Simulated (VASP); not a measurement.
Here is a VASP 6.6.1 calculation.

File INCAR:

```
SYSTEM = Li4TaMn3As4
  ALGO = Fast
  EDIFF = 1E-7
  ENCUT = 520
  GGA = PE
  ISIF = 2
  ISMEAR = -1
  LASPH = .True.
  LCHARG = .False.
  LREAL = .False.
  LWAVE = .False.
  NBANDS = 53
  NELM = 100
  PREC = Accurate
  SIGMA = 0.1
```

KPOINTS

```
Automatic mesh
0
Gamma
  3 4 3
  0.5 0.5 0.5
```

File POSCAR:

```
Li4TaMn3As4
1.0
    4.1884960000     -0.0955720000     -6.5364250000
   -0.0779210000      4.4028620000      0.0121780000
    4.0090960000     -0.0602700000      6.4126540000
Mn Ta As Li
3 1 4 4
Direct
    0.9970480000      0.0006420000      0.9973340000
    0.4992570000      0.0171870000      0.5042120000
    0.7589470000      0.5007120000      0.7514950000
    0.2487460000      0.5043320000      0.2451980000
    0.1251960000      0.4929390000      0.8767610000
    0.6098400000      0.4982840000      0.3745780000
    0.1216550000      0.0013520000      0.3700580000
    0.6318950000      0.0047760000      0.8736560000
    0.2613120000      0.9994450000      0.7538800000
    0.7485660000      0.0029310000      0.2496400000
    0.0013990000      0.4896190000      0.4984840000
    0.5003090000      0.5064170000      0.0043470000
```

Potentials or basis: VASP PAW PBE potentials, release 64 (Mn_pv, Ta_pv, As, Li_sv).

The run is started by

```bash
$ cat potpaw_PBE.64/Mn_pv/POTCAR potpaw_PBE.64/Ta_pv/POTCAR potpaw_PBE.64/As/POTCAR potpaw_PBE.64/Li_sv/POTCAR > POTCAR
$ mpirun -np 1 vasp_std > vasp.out
```

(1) Estimate the band gap on the k mesh.

(2) What does it give for the largest force?

Results:

(1) none (metal or under the smearing width).

(2) 2.130 eV/Å.

The PBE single point behind this (12 atoms in its input) took 27 min (wall time) on one MPI rank of Intel Xeon Platinum 8259CL (Skylake/Cascade Lake). The host was shared with other jobs.
